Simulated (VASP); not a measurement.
# Ti3SiPd (Pm-3m) in VASP: relaxation of cell and atoms with PBE

Aim: the relaxation of cell and atoms of Ti3SiPd with PBE.

Everything below comes from runs of VASP 6.6.1. Logs are shortened: lines on timing, memory, paths and dates and some standing lists are left out, and cuts for length are marked.

### Step 1. The structure

The structure is cubic, space group Pm-3m (No. 221). Conventional cell: a = 4.234 Å, b = 4.234 Å, c = 4.234 Å, α = 90.00°, β = 90.00°, γ = 90.00°. Ti (site symmetry 4/mmm) has 2 Pd at 2.12 Å as nearest neighbours. Around Si (site symmetry m-3m) lie 12 Ti at 2.99 Å. Pd (site symmetry m-3m) is surrounded by 6 Ti at 2.12 Å.

The cell was built by a generator and needn't be a form met in nature.

### Step 2. Relaxation of cell and atoms, PBE

Contents of INCAR:

```
SYSTEM = Ti3SiPd
PREC = Normal ; ENCUT = 520
EDIFF = 1E-4 ; ISMEAR = 0
SIGMA = 0.15 ; LREAL = .FALSE.
LASPH = .TRUE. ; NELM = 60
ALGO = Fast ; ISIF = 3
LWAVE = .FALSE. ; LCHARG = .FALSE.
GGA = PE ; IBRION = 2
NSW = 24 ; EDIFFG = -0.08
```

Contents of KPOINTS:

```
Automatic mesh
0
G
  4 4 4
  0 0 0
```

Contents of POSCAR:

```
Ti3SiPd
1.0
    4.2344403500      0.0000000000      0.0000000000
    0.0000000000      4.2344403500      0.0000000000
    0.0000000000      0.0000000000      4.2344403500
Ti Si Pd
3 1 1
Direct
    0.5000000000      0.0000000000      0.0000000000
    0.0000000000      0.0000000000      0.5000000000
    0.0000000000      0.5000000000      0.0000000000
    0.5000000000      0.5000000000      0.5000000000
    0.0000000000      0.0000000000      0.0000000000
```

Potentials or basis: VASP PAW PBE potentials, release 64 (Ti_sv, Si, Pd).

On the command line:

```
$ cat potpaw_PBE.64/Ti_sv/POTCAR potpaw_PBE.64/Si/POTCAR potpaw_PBE.64/Pd/POTCAR > POTCAR
$ mpirun -np 1 vasp_std > vasp.out
```

OUTCAR:

```text
SYSTEM = Ti3SiPd
   PREC = Normal
   ENCUT = 520
   EDIFF = 1E-4
   ISMEAR = 0
   LREAL = .FALSE.
   LASPH = .TRUE.
   NELM = 60
   ISIF = 3
   GGA = PE
   IBRION = 2
   NSW = 24
   EDIFFG = -0.08

 ion  position               nearest neighbor table
   1  0.500  0.000  0.000-   5 2.12   5 2.12   4 2.99   4 2.99   4 2.99   4 2.99
   2  0.000  0.000  0.500-   5 2.12   5 2.12   4 2.99   4 2.99   4 2.99   4 2.99
   3  0.000  0.500  0.000-   5 2.12   5 2.12   4 2.99   4 2.99   4 2.99   4 2.99
   4  0.500  0.500  0.500-   1 2.99   2 2.99   3 2.99   1 2.99   3 2.99   1 2.99   2 2.99   1 2.99
                             2 2.99   3 2.99   3 2.99   2 2.99
   5  0.000  0.000  0.000-   1 2.12   2 2.12   3 2.12   2 2.12   3 2.12   1 2.12

  LATTYP: Found a simple cubic cell.
 ALAT       =     4.2344403500

  Lattice vectors:

 A1 = (   4.2344403500,   0.0000000000,   0.0000000000)
 A2 = (   0.0000000000,   4.2344403500,   0.0000000000)
 A3 = (   0.0000000000,   0.0000000000,   4.2344403500)

Analysis of symmetry for initial positions (statically):
=====================================================================
 Subroutine PRICEL returns:
 Original cell was already a primitive cell.

 Routine SETGRP: Setting up the symmetry group for a
 simple cubic supercell.

 Subroutine GETGRP returns: Found 48 space group operations
 (whereof 48 operations were pure point group operations)
 out of a pool of 48 trial point group operations.

The static configuration has the point symmetry O_h .

Analysis of symmetry for dynamics (positions and initial velocities):
=====================================================================
 Subroutine PRICEL returns:
 Original cell was already a primitive cell.

 Routine SETGRP: Setting up the symmetry group for a
 simple cubic supercell.

 Subroutine GETGRP returns: Found 48 space group operations
 (whereof 48 operations were pure point group operations)
 out of a pool of 48 trial point group operations.

The dynamic configuration has the point symmetry O_h .

 Subroutine INISYM returns: Found 48 space group operations
 (whereof 48 operations are pure point group operations),
 and found     1 'primitive' translations

----------------------------------------------------------------------------------------

                                     Primitive cell

  volume of cell :      75.9256

  direct lattice vectors                    reciprocal lattice vectors
     4.234440350  0.000000000  0.000000000     0.236158717  0.000000000  0.000000000
     0.000000000  4.234440350  0.000000000     0.000000000  0.236158717  0.000000000
     0.000000000  0.000000000  4.234440350     0.000000000  0.000000000  0.236158717

  length of vectors
     4.234440350  4.234440350  4.234440350     0.236158717  0.236158717  0.236158717

  position of ions in fractional coordinates (direct lattice)
     0.500000000  0.000000000  0.000000000
     0.000000000  0.000000000  0.500000000
     0.000000000  0.500000000  0.000000000
     0.500000000  0.500000000  0.500000000
     0.000000000  0.000000000  0.000000000

  ion indices of the primitive-cell ions
   primitive index   ion index
                 1           1
                 2           2
                 3           3
                 4           4
                 5           5

----------------------------------------------------------------------------------------

 KPOINTS: Automatic mesh

Automatic generation of k-mesh.
 Grid dimensions read from file:
 generate k-points for:    4    4    4

 Generating k-lattice:

  Cartesian coordinates                     Fractional coordinates (reciprocal lattice)
     0.059039679  0.000000000  0.000000000     0.250000000  0.000000000  0.000000000
     0.000000000  0.059039679  0.000000000     0.000000000  0.250000000  0.000000000
     0.000000000  0.000000000  0.059039679     0.000000000  0.000000000  0.250000000

  Length of vectors
     0.059039679  0.059039679  0.059039679

  Shift w.r.t. Gamma in fractional coordinates (k-lattice)
     0.000000000  0.000000000  0.000000000

 Subroutine IBZKPT returns following result:
 ===========================================

 Found     10 irreducible k-points:

 Following reciprocal coordinates:
            Coordinates               Weight
  0.000000  0.000000  0.000000      1.000000
  0.250000  0.000000  0.000000      6.000000
  0.500000  0.000000  0.000000      3.000000
  0.250000  0.250000  0.000000     12.000000
  0.500000  0.250000  0.000000     12.000000
  0.500000  0.500000  0.000000      3.000000
  0.250000  0.250000  0.250000      8.000000
  0.500000  0.250000  0.250000     12.000000
  0.500000  0.500000  0.250000      6.000000
  0.500000  0.500000  0.500000      1.000000
   k-points           NKPTS =     10   k-points in BZ     NKDIM =     10   number of bands    NBANDS=     30
   number of dos      NEDOS =    301   number of ions     NIONS =      5
   total plane-waves  NPLWV =  13824
   dimension x,y,z NGX =    24 NGY =   24 NGZ =   24
   dimension x,y,z NGXF=    48 NGYF=   48 NGZF=   48
   ions per type =               3   1   1
   NGX,Y,Z   is equivalent  to a cutoff of   9.42,  9.42,  9.42 a.u.
   NGXF,Y,Z  is equivalent  to a cutoff of  18.85, 18.85, 18.85 a.u.
 SYSTEM =  Ti3SiPd
   PREC   = normal    normal or accurate (medium, high low for compatibility)
   ISTART =      0    job   : 0-new  1-cont  2-samecut
   ICHARG =      2    charge: 1-file 2-atom 10-const
   ISPIN  =      1    spin polarized calculation?
   LNONCOLLINEAR =      F non collinear calculations
   LSORBIT =      F    spin-orbit coupling
   LASPH  =      T    aspherical Exc in radial PAW
   ENCUT  =  520.0 eV  38.22 Ry    6.18 a.u.   7.87  7.87  7.87*2*pi/ulx,y,z
   NELM   =     60;   NELMIN=  2; NELMDL= -5     # of ELM steps
   EDIFF  = 0.1E-03   stopping-criterion for ELM
   LREAL  =      F    real-space projection
   EDIFFG = -.8E-01   stopping-criterion for IOM
   NSW    =     24    number of steps for IOM
   IBRION =      2    ionic relax: 0-MD 1-quasi-New 2-CG
   NFREE  =      1    steps in history (QN), initial steepest desc. (CG)
   ISIF   =      3    stress and relaxation
   ISYM   =      2    0-nonsym 1-usesym 2-fastsym
   POTIM  = 0.5000    time-step for ionic-motion
   TEBEG  =    0.0;   TEEND  =   0.0 temperature during run
   PSTRESS=    0.0 pullay stress
   NELECT =      50.0000    total number of electrons
   NUPDOWN=      -1.0000    fix difference up-down
   EMIN   =  10.00;   EMAX   =-10.00  energy-range for DOS
   EFERMI =   0.00;   METHOD = LEGACY
   ISMEAR =     0;   SIGMA  =   0.15  broadening in eV -4-tet -1-fermi 0-gaus
   EFERMI_NEDOS =   21; number of points for ismear=-14 and -15
   IALGO  =     68    algorithm
   IMIX   =      4    mixing-type and parameters
     AMIX     =   0.40;   BMIX     =  1.00
     AMIX_MAG =   1.60;   BMIX_MAG =  1.00
  volume/ion in A,a.u.               =      15.19       102.47
  Fermi-wavevector in a.u.,A,eV,Ry     =   1.424302  2.691541 27.601279  2.028637
  Thomas-Fermi vector in A             =   2.544808
   LORBIT       =      0    0 simple, 1 ext, 2 COOP (PROOUT), +10 PAW based schemes
   GGA     = PE    functional components
   LHFCALC =     F    Hartree Fock is set to
   AEXX    =    0.0000 exact exchange contribution
   IVDW    =     0    specifies the selected vdW correction
   LEPSILON=     F    determine dielectric tensor
   LRPA    =     F    only Hartree local field effects (RPA)
 conjugate gradient relaxation of ions
 non-spin polarized calculation
 RMM-DIIS sequential band-by-band and
 Gauss-broadening in eV      SIGMA  =   0.15
  energy-cutoff  :      520.00
  volume of cell :       75.93
 maximum number of plane-waves:      2064
   NGX = 15   NGY = 15   NGZ = 15

--------------------------------------- Ionic step        1  -------------------------------------------

 number of electron      49.9999827 magnetization

 Free energy of the ion-electron system (eV)
  ---------------------------------------------------
  ext. energy  EPLUGINS =         0.00000000
  ---------------------------------------------------
  free energy    TOTEN  =       -27.57193347 eV

  energy without entropy =      -27.52979765  energy(sigma->0) =      -27.55086556

------------------------ aborting loop because EDIFF is reached ----------------------------------------

  FORCE on cell =-STRESS in cart. coord.  units (eV):
  Direction    XX          YY          ZZ          XY          YZ          ZX
  --------------------------------------------------------------------------------------
  -------------------------------------------------------------------------------------
  Total       26.7690212     26.7690212     26.7690212      0.0000000      0.0000000     -0.0000000
  in kB      564.8784625    564.8784625    564.8784625      0.0000000      0.0000000     -0.0000000
  external PRESSURE =     564.8784625 kB  Pullay stress =       0.0000000 kB
[... 364 lines left out ...]
     29      11.2759      0.00000
     30      13.1550      0.00000

------------------------ aborting loop EDIFF was not reached (unconverged)  ----------------------------

  FORCE on cell =-STRESS in cart. coord.  units (eV):
  Direction    XX          YY          ZZ          XY          YZ          ZX
  --------------------------------------------------------------------------------------
  -------------------------------------------------------------------------------------
  Total      -47.0320757    -47.0320757    -47.0320757      0.0000000      0.0000000     -0.0000000
  in kB     -498.1762299   -498.1762299   -498.1762299      0.0000000      0.0000000     -0.0000000
  external PRESSURE =    -498.1762299 kB  Pullay stress =       0.0000000 kB
[... 364 lines left out ...]
     29      23.6448      0.00000
     30      25.2031      0.00000

------------------------ aborting loop EDIFF was not reached (unconverged)  ----------------------------

  FORCE on cell =-STRESS in cart. coord.  units (eV):
  Direction    XX          YY          ZZ          XY          YZ          ZX
  --------------------------------------------------------------------------------------
  -------------------------------------------------------------------------------------
  Total       90.4130157     90.4130157     90.4130157     -0.0000000      0.0000000      0.0000000
  in kB     1458.4059767   1458.4059767   1458.4059767     -0.0000000      0.0000000      0.0000000
  external PRESSURE =    1458.4059767 kB  Pullay stress =       0.0000000 kB
[... 697 lines left out ...]
     29      11.1075      0.00000
     30      61.9014      0.00000

[... ionic steps 4 to 7 ...]

--------------------------------------- Ionic step        8  -------------------------------------------

 number of electron      49.9999856 magnetization

------------------------ aborting loop because EDIFF is reached ----------------------------------------
[... 73 lines left out ...]
--------------------------------------- Ionic step       10  -------------------------------------------

 number of electron      49.9999897 magnetization

 Free energy of the ion-electron system (eV)
  ---------------------------------------------------
  ext. energy  EPLUGINS =         0.00000000
  ---------------------------------------------------
  free energy    TOTEN  =       -31.36799603 eV

  energy without entropy =      -31.32507499  energy(sigma->0) =      -31.34653551

 E-fermi :   6.5746     XC(G=0): -10.4319

 val. band max:        6.4398616511   @ k =   0.2500   0.0000   0.0000
 cond. band min:       6.6313417856   @ k =   0.5000   0.5000   0.5000
 fundamental gap:      0.1914801345
 Fermi energy:         6.5745905860
[... 360 lines left out ...]
  FREE ENERGIE OF THE ION-ELECTRON SYSTEM (eV)
  ---------------------------------------------------
  free  energy   TOTEN  =       -31.3679960327 eV

  energy  without entropy=      -31.3250749941  energy(sigma->0) =      -31.34653551

 reached required accuracy - stopping structural energy minimisation
```

Wall time 4.2 min (1 thread of Intel Xeon 6975P-C (Granite Rapids), shared host); peak memory 0.16 GiB.

Results:

| Item | Value |
| --- | --- |
| Free energy | -31.3680 eV |
| Relaxed volume | 20.85 Å³/atom |
| Relaxed cell | a = 4.706 Å, b = 4.706 Å, c = 4.706 Å, α = 90.00°, β = 90.00°, γ = 90.00° |
| Space group after relaxing (to 0.05 Å) | Pm-3m (No. 221) |
| Energy gained by relaxing | 759.2 meV/atom |
| Ionic steps | 10 |
| Pressure after relaxing | -0.3 GPa |
| Band gap on the k mesh | none (metal or under the smearing width) |

The path:
```csv
step,energy change (eV),largest force (eV/Å),pressure (GPa),volume (Å³)
1,0.0000,0.0000,56.49,75.93
2,39.1007,0.0000,-49.82,151.26
3,253.1355,0.0000,145.84,99.33
4,71.6175,0.0000,-10.31,131.84
5,112.3837,0.0000,30.20,128.15
6,7.6478,0.0000,-13.43,130.52
7,-3.3298,0.0000,10.32,94.95
8,-3.5321,0.0000,9.44,95.86
9,-3.7297,0.0000,-2.56,106.87
10,-3.7961,0.0000,-0.27,104.24
```

Final structure:
```
Ti Si Pd
1.0
     4.70633    0.00000    0.00000
     0.00000    4.70633    0.00000
     0.00000    0.00000    4.70633
Ti Si Pd
3 1 1
Cartesian
  2.3532 0.0000 0.0000
  0.0000 0.0000 2.3532
  0.0000 2.3532 0.0000
  2.3532 2.3532 2.3532
  0.0000 0.0000 0.0000
```

Caveat: the k mesh is coarse (spacing up to 0.37 Å⁻¹), so the values aren't converged; the volume moved by over 15 % at a fixed basis, so the end points are rough; the relaxation stopped at a loose force limit of 0.08 eV/Å, so its end isn't a converged minimum.
